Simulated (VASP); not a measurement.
# SbI2 (P-1) in VASP: notebook

SbI2 is run at these levels: LDA; tasks: single point.

Everything below comes from runs of VASP 6.6.1. Logs are shortened: lines on timing, memory, paths and dates and some standing lists are left out, and cuts for length are marked.

### 1 The cell of the first run

The typed cell holds 6 atoms: a = 4.175 Å, b = 7.590 Å, c = 7.506 Å, α = 93.73°, β = 73.86°, γ = 106.06°.

### 2 Single point, LDA

Contents of INCAR:

```
  ALGO = Normal
  EDIFF = 1E-6
  ENCUT = 520
  ISIF = 2
  ISMEAR = 0
  LASPH = True
  LCHARG = False
  LREAL = False
  LWAVE = False
  NBANDS = 28
  NELM = 100
  PREC = Accurate
  SIGMA = 0.01
```

Contents of KPOINTS:

```
k-points
0
Gamma
  6 4 4
```

Contents of POSCAR:

```
SbI2
1.0
    4.0654263374     -0.9356277937      0.1639527983
   -0.3964775751      7.5642715754     -0.4787266196
    1.8656896085      0.0674424605      7.2704903054
Sb I
2 4
Direct
    0.6304620529      0.2075699960      0.9471867955
    0.3695379471      0.7924300040      0.0528132045
    0.2660096396      0.1837819067      0.6525395852
    0.7339903604      0.8162180933      0.3474604148
    0.0498742120      0.3223326535      0.2244153412
    0.9501257880      0.6776673465      0.7755846588
```

Potentials or basis: VASP PAW LDA potentials, release 64 (Sb, I).

Run with:

```
$ cat potpaw_LDA.64/Sb/POTCAR potpaw_LDA.64/I/POTCAR > POTCAR
$ mpirun -np 1 vasp_std > vasp.out
```

OUTCAR:

```text
EDIFF = 1E-6
   ENCUT = 520
   ISIF = 2
   ISMEAR = 0
   LASPH = True
   LREAL = False
   NELM = 100
   PREC = Accurate

 ion  position               nearest neighbor table
   1  0.630  0.208  0.947-   3 2.98   3 2.99   5 3.02   5 3.02   2 3.11   6 3.63
   2  0.370  0.792  0.053-   4 2.98   4 2.99   6 3.02   6 3.02   1 3.11   5 3.63
   3  0.266  0.184  0.653-   1 2.98   1 2.99
   4  0.734  0.816  0.347-   2 2.98   2 2.99
   5  0.050  0.322  0.224-   1 3.02   1 3.02   2 3.63
   6  0.950  0.678  0.776-   2 3.02   2 3.02   1 3.63

  LATTYP: Found a triclinic cell.
 ALAT       =     9.5500170889
 B/A-ratio  =     0.4371637935
 C/A-ratio  =     1.0670201594
 COS(alpha) =     0.0012093810
 COS(beta)  =     0.5281105675
 COS(gamma) =     0.6557144459

  Lattice vectors:

 A1 = (  -5.9311159459,   0.8681853332,  -7.4344431037)
 A2 = (  -4.0654263374,   0.9356277937,  -0.1639527983)
 A3 = (   1.8032591538,   6.5612013212,  -7.5852641267)

Analysis of symmetry for initial positions (statically):
=====================================================================
 Subroutine PRICEL returns:
 Original cell was already a primitive cell.

 Routine SETGRP: Setting up the symmetry group for a
 triclinic supercell.

 Subroutine GETGRP returns: Found  2 space group operations
 (whereof  2 operations were pure point group operations)
 out of a pool of  2 trial point group operations.

The static configuration has the point symmetry S_2 .

Analysis of symmetry for dynamics (positions and initial velocities):
=====================================================================
 Subroutine PRICEL returns:
 Original cell was already a primitive cell.

 Routine SETGRP: Setting up the symmetry group for a
 triclinic supercell.

 Subroutine GETGRP returns: Found  2 space group operations
 (whereof  2 operations were pure point group operations)
 out of a pool of  2 trial point group operations.

The dynamic configuration has the point symmetry S_2 .

 Subroutine INISYM returns: Found  2 space group operations
 (whereof  2 operations are pure point group operations),
 and found     1 'primitive' translations

----------------------------------------------------------------------------------------

                                     Primitive cell

  volume of cell :     219.5337

  direct lattice vectors                    reciprocal lattice vectors
     4.065426337 -0.935627794  0.163952798     0.250659639  0.009062074 -0.064406145
    -0.396477575  7.564271575 -0.478726620     0.031036368  0.133244925 -0.009200287
     1.865689609  0.067442460  7.270490305    -0.003608892  0.008569180  0.138388899

  length of vectors
     4.174921699  7.589767988  7.506355672     0.258960474  0.137120792  0.138700909

  position of ions in fractional coordinates (direct lattice)
     0.630462053  0.207569996  0.947186796
     0.369537947  0.792430004  0.052813204
     0.266009640  0.183781907  0.652539585
     0.733990360  0.816218093  0.347460415
     0.049874212  0.322332653  0.224415341
     0.950125788  0.677667347  0.775584659

  ion indices of the primitive-cell ions
   primitive index   ion index
                 1           1
                 2           2
                 3           3
                 4           4
                 5           5
                 6           6

----------------------------------------------------------------------------------------

 KPOINTS: k-points

Automatic generation of k-mesh.
 Grid dimensions read from file:
 generate k-points for:    6    4    4

 Generating k-lattice:

  Cartesian coordinates                     Fractional coordinates (reciprocal lattice)
     0.041776606  0.001510346 -0.010734357     0.166666667  0.000000000 -0.000000000
     0.007759092  0.033311231 -0.002300072    -0.000000000  0.250000000  0.000000000
    -0.000902223  0.002142295  0.034597225    -0.000000000  0.000000000  0.250000000

  Length of vectors
     0.043160079  0.034280198  0.034675227

  Shift w.r.t. Gamma in fractional coordinates (k-lattice)
     0.000000000  0.000000000  0.000000000

 Subroutine IBZKPT returns following result:
 ===========================================

 Found     52 irreducible k-points:

 Following reciprocal coordinates:
            Coordinates               Weight
  0.000000  0.000000  0.000000      1.000000
  0.166667 -0.000000  0.000000      2.000000
  0.333333 -0.000000 -0.000000      2.000000
  0.500000 -0.000000 -0.000000      1.000000
 -0.000000  0.250000  0.000000      2.000000
  0.166667  0.250000  0.000000      2.000000
[... 16 lines left out ...]
  0.333333  0.250000  0.250000      2.000000
  0.500000  0.250000  0.250000      2.000000
 [... further k-points ...]
   k-points           NKPTS =     52   k-points in BZ     NKDIM =     52   number of bands    NBANDS=     28
   number of dos      NEDOS =    301   number of ions     NIONS =      6
   total plane-waves  NPLWV = 100352
   dimension x,y,z NGX =    32 NGY =   56 NGZ =   56
   dimension x,y,z NGXF=    64 NGYF=  112 NGZF=  112
   ions per type =               2   4
   NGX,Y,Z   is equivalent  to a cutoff of  12.74, 12.27, 12.40 a.u.
   NGXF,Y,Z  is equivalent  to a cutoff of  25.48, 24.53, 24.81 a.u.
 SYSTEM =  unknown system
   PREC   = accura    normal or accurate (medium, high low for compatibility)
   ISTART =      0    job   : 0-new  1-cont  2-samecut
   ICHARG =      2    charge: 1-file 2-atom 10-const
   ISPIN  =      1    spin polarized calculation?
   LNONCOLLINEAR =      F non collinear calculations
   LSORBIT =      F    spin-orbit coupling
   LASPH  =      T    aspherical Exc in radial PAW
   ENCUT  =  520.0 eV  38.22 Ry    6.18 a.u.   7.76 14.11 13.96*2*pi/ulx,y,z
   NELM   =    100;   NELMIN=  2; NELMDL= -5     # of ELM steps
   EDIFF  = 0.1E-05   stopping-criterion for ELM
   LREAL  =      F    real-space projection
   EDIFFG = 0.1E-04   stopping-criterion for IOM
   NSW    =      0    number of steps for IOM
   IBRION =     -1    ionic relax: 0-MD 1-quasi-New 2-CG
   NFREE  =      0    steps in history (QN), initial steepest desc. (CG)
   ISIF   =      2    stress and relaxation
   ISYM   =      2    0-nonsym 1-usesym 2-fastsym
   POTIM  = 0.5000    time-step for ionic-motion
   TEBEG  =    0.0;   TEEND  =   0.0 temperature during run
   PSTRESS=    0.0 pullay stress
   NELECT =      38.0000    total number of electrons
   NUPDOWN=      -1.0000    fix difference up-down
   EMIN   =  10.00;   EMAX   =-10.00  energy-range for DOS
   EFERMI =   0.00;   METHOD = LEGACY
   ISMEAR =     0;   SIGMA  =   0.01  broadening in eV -4-tet -1-fermi 0-gaus
   EFERMI_NEDOS =   21; number of points for ismear=-14 and -15
   IALGO  =     38    algorithm
   IMIX   =      4    mixing-type and parameters
     AMIX     =   0.40;   BMIX     =  1.00
     AMIX_MAG =   1.60;   BMIX_MAG =  1.00
  volume/ion in A,a.u.               =      36.59       246.91
  Fermi-wavevector in a.u.,A,eV,Ry     =   0.912366  1.724121 11.325641  0.832411
  Thomas-Fermi vector in A             =   2.036753
   LORBIT       =      0    0 simple, 1 ext, 2 COOP (PROOUT), +10 PAW based schemes
   GGA     = CA    functional components
   LHFCALC =     F    Hartree Fock is set to
   AEXX    =    0.0000 exact exchange contribution
   IVDW    =     0    specifies the selected vdW correction
   LEPSILON=     F    determine dielectric tensor
   LRPA    =     F    only Hartree local field effects (RPA)
 non-spin polarized calculation
 Gauss-broadening in eV      SIGMA  =   0.01
  energy-cutoff  :      520.00
  volume of cell :      219.53
 maximum number of plane-waves:      5930
   NGX = 15   NGY = 29   NGZ = 27

 number of electron      38.0000000 magnetization

 Free energy of the ion-electron system (eV)
  ---------------------------------------------------
  ext. energy  EPLUGINS =         0.00000000
  ---------------------------------------------------
  free energy    TOTEN  =       -19.00115346 eV

  energy without entropy =      -19.00115346  energy(sigma->0) =      -19.00115346

 E-fermi :   4.9133     XC(G=0):  -8.9516

 val. band max:        4.8557363833   @ k =  -0.0000  -0.0000   0.5000
 cond. band min:       5.1578047169   @ k =  -0.0000  -0.0000   0.5000
 fundamental gap:      0.3020683337
 Fermi energy:         4.9133409135

 k-point     1 :       0.0000    0.0000    0.0000
  band No.  band energies     occupation
      1      -9.1544      2.00000
      2      -8.4898      2.00000
      3      -8.1582      2.00000
      4      -7.9327      2.00000
      5      -4.7427      2.00000
      6      -3.7348      2.00000
[... 20 lines left out ...]
     27      10.0171      0.00000
     28      10.7318      0.00000

 k-point     2 :       0.1667   -0.0000    0.0000
  band No.  band energies     occupation
      1      -8.9860      2.00000
      2      -8.3815      2.00000
      3      -8.1146      2.00000
      4      -7.8857      2.00000
      5      -4.7975      2.00000
      6      -3.8164      2.00000
[... 20 lines left out ...]
     27      10.2861      0.00000
     28      10.5179      0.00000

 k-point     3 :       0.3333   -0.0000   -0.0000
  band No.  band energies     occupation
      1      -8.5583      2.00000
      2      -8.1365      2.00000
      3      -8.0212      2.00000
      4      -7.8037      2.00000
      5      -5.1140      2.00000
      6      -4.0893      2.00000
[... 20 lines left out ...]
     27      10.4081      0.00000
     28      10.8596      0.00000

 k-point     4 :       0.5000   -0.0000   -0.0000
  band No.  band energies     occupation
      1      -8.2335      2.00000
      2      -8.0086      2.00000
      3      -7.9838      2.00000
      4      -7.7840      2.00000
      5      -5.4015      2.00000
      6      -4.2882      2.00000
[... 20 lines left out ...]
     27      10.2712      0.00000
     28      10.5805      0.00000

 k-point     5 :      -0.0000    0.2500    0.0000
  band No.  band energies     occupation
      1      -9.0765      2.00000
      2      -8.6039      2.00000
      3      -8.1212      2.00000
      4      -7.9549      2.00000
      5      -4.7914      2.00000
      6      -3.6876      2.00000
[... 20 lines left out ...]
     27      10.2236      0.00000
     28      10.4150      0.00000

 k-point     6 :       0.1667    0.2500    0.0000
  band No.  band energies     occupation
      1      -8.8674      2.00000
      2      -8.5418      2.00000
      3      -8.0571      2.00000
      4      -7.9280      2.00000
      5      -4.8735      2.00000
      6      -3.7341      2.00000
[... 463 lines left out ...]
      5      -4.6774      2.00000
      6      -3.5857      2.00000
[... 20 lines left out ...]
     27      10.4283      0.00000
     28      10.6995      0.00000

 k-point    22 :       0.1667    0.2500    0.2500
  band No.  band energies     occupation
      1      -8.8353      2.00000
      2      -8.5242      2.00000
      3      -8.1076      2.00000
      4      -7.9532      2.00000
      5      -4.8607      2.00000
      6      -3.6986      2.00000
[... 20 lines left out ...]
     27      10.1795      0.00000
     28      10.4645      0.00000

 k-point    23 :       0.3333    0.2500    0.2500
  band No.  band energies     occupation
      1      -8.4631      2.00000
      2      -8.2958      2.00000
      3      -7.9422      2.00000
      4      -7.8231      2.00000
      5      -5.1854      2.00000
      6      -3.9969      2.00000
[... 20 lines left out ...]
     27      10.6590      0.00000
     28      10.9795      0.00000

 k-point    24 :       0.5000    0.2500    0.2500
  band No.  band energies     occupation
      1      -8.2213      2.00000
      2      -8.0229      2.00000
      3      -7.9947      2.00000
      4      -7.7713      2.00000
      5      -5.4033      2.00000
      6      -4.2867      2.00000
[... 20 lines left out ...]
     27      10.5945      0.00000
     28      11.0077      0.00000

 [... further k-points ...]
[... 5 lines left out ...]
  --------------------------------------------------------------------------------------
  -------------------------------------------------------------------------------------
  Total        0.1211925      0.0897959      0.1545383      0.0038058      0.0047681     -0.0060150
  in kB        0.8844739      0.6553389      1.1278343      0.0277752      0.0347977     -0.0438978
  external PRESSURE =       0.8892157 kB  Pullay stress =       0.0000000 kB

 VOLUME and BASIS-vectors are now :
 -----------------------------------------------------------------------------
  energy-cutoff  :      520.00
  volume of cell :      219.53
      direct lattice vectors                 reciprocal lattice vectors
     4.065426337 -0.935627794  0.163952798     0.250659639  0.009062074 -0.064406145
    -0.396477575  7.564271575 -0.478726620     0.031036368  0.133244925 -0.009200287
     1.865689609  0.067442460  7.270490305    -0.003608892  0.008569180  0.138388899

 POSITION                                       TOTAL-FORCE (eV/Angst)
 -----------------------------------------------------------------------------------
      4.24796      1.04412      6.89051         0.011062      0.033678     -0.002894
      1.28668      5.65197      0.06521        -0.011062     -0.033678      0.002894
      2.22601      1.18530      4.69991        -0.001741     -0.004512     -0.019864
      3.30862      5.51079      2.25580         0.001741      0.004512      0.019864
      0.49365      2.40668      1.48548        -0.002408      0.005196      0.014827
      5.04099      4.28940      5.47024         0.002408     -0.005196     -0.014827
 -----------------------------------------------------------------------------------
    total drift:                               -0.000000     -0.000000      0.000000

  FREE ENERGIE OF THE ION-ELECTRON SYSTEM (eV)
  ---------------------------------------------------
  free  energy   TOTEN  =       -19.0011534592 eV

  energy  without entropy=      -19.0011534592  energy(sigma->0) =      -19.00115346
```

Wall time 3.1 min (1 thread of Intel Xeon Platinum 8259CL at 2.50GHz (Skylake/Cascade Lake), shared host); peak memory 0.42 GiB.

Results:

| Item | Value |
| --- | --- |
| Free energy | -19.0012 eV |
| Pressure | 0.1 GPa |
| Largest force | 0.036 eV/Å |
| Band gap on the k mesh | 0.30 eV |

Forces on the atoms (eV/Å):
```
Sb   0.011  0.034 -0.003
Sb  -0.011 -0.034  0.003
I   -0.002 -0.005 -0.020
I    0.002  0.005  0.020
I   -0.002  0.005  0.015
I    0.002 -0.005 -0.015
```

Caveat: spin-orbit coupling is left out, which moves the levels of the heavy elements. A k mesh can miss the band edges.

### 3 Single point, LDA

Contents of INCAR:

```
ALGO = Normal
EDIFF = 1E-6
ENCUT = 520
ISIF = 2
ISMEAR = 0
LASPH = T
LCHARG = T
LELF = T
LREAL = F
LVHAR = T
LWAVE = F
NBANDS = 28
NELM = 60
PREC = Accurate
SIGMA = 0.01
```

KPOINTS is that of step 2.

Changes to POSCAR since step 2:

```diff
@@ -2,5 +2,5 @@
 1.0
-    4.0654263374     -0.9356277937      0.1639527983
-   -0.3964775751      7.5642715754     -0.4787266196
-    1.8656896085      0.0674424605      7.2704903054
+    4.1749216990      0.0000000000      0.0000000000
+   -2.1000829000      7.2934374560      0.0000000000
+    2.0871624640      0.0922865180      7.2097580770
 Sb I
```

Potentials or basis: VASP PAW LDA potentials, release 64 (Sb, I).

Run with:

```
$ cat potpaw_LDA.64/Sb/POTCAR potpaw_LDA.64/I/POTCAR > POTCAR
$ mpirun -np 1 vasp_std > vasp.out
```

Run time: 3 min. Hardware: 1 thread of Intel Xeon Platinum 8259CL at 2.50GHz (Skylake/Cascade Lake), shared host; peak memory 0.42 GiB.

The run converged. Its results:

```yaml
Free_energy: -19.0012 eV
Pressure: 0.1 GPa
Largest_force: 0.036 eV/Å
Band_gap_on_the_k_mesh: 0.30 eV
```

Forces in eV/Å, atoms in the order of the input:
```
Sb   0.003  0.035 -0.001
Sb  -0.003 -0.035  0.001
I   -0.001 -0.004 -0.020
I    0.001  0.004  0.020
I   -0.003  0.004  0.015
I    0.003 -0.004 -0.015
```

Levels at points of the mesh, in eV from the valence-band top:
```csv
k point,band 16,band 17,band 18,band 19,band 20,band 21,band 22,band 23
"(0.00, 0.00, 0.00)",-1.94,-1.82,-1.08,-0.39,1.08,1.47,1.75,1.84
"(0.50, 0.00, 0.00)",-1.79,-1.64,-1.61,-1.10,0.94,1.74,2.02,2.12
"(0.00, 0.50, 0.00)",-2.09,-2.05,-1.53,-1.19,1.13,1.53,1.58,1.99
"(0.50, 0.50, 0.00)",-2.01,-1.66,-1.48,-0.79,1.04,1.69,1.91,1.92
"(0.00, 0.00, 0.50)",-1.76,-1.25,-0.96,0.00,0.30,0.90,1.36,1.56
"(0.50, 0.00, 0.50)",-2.00,-1.67,-1.49,-0.79,1.04,1.68,1.91,1.92
"(0.00, 0.50, 0.50)",-1.78,-1.34,-1.12,-0.91,0.52,0.93,1.30,1.75
"(0.50, 0.50, 0.50)",-1.79,-1.63,-1.60,-1.09,0.94,1.75,2.01,2.12
```

Caveat: spin-orbit coupling is left out, which moves the levels of the heavy elements. A k mesh can miss the band edges.
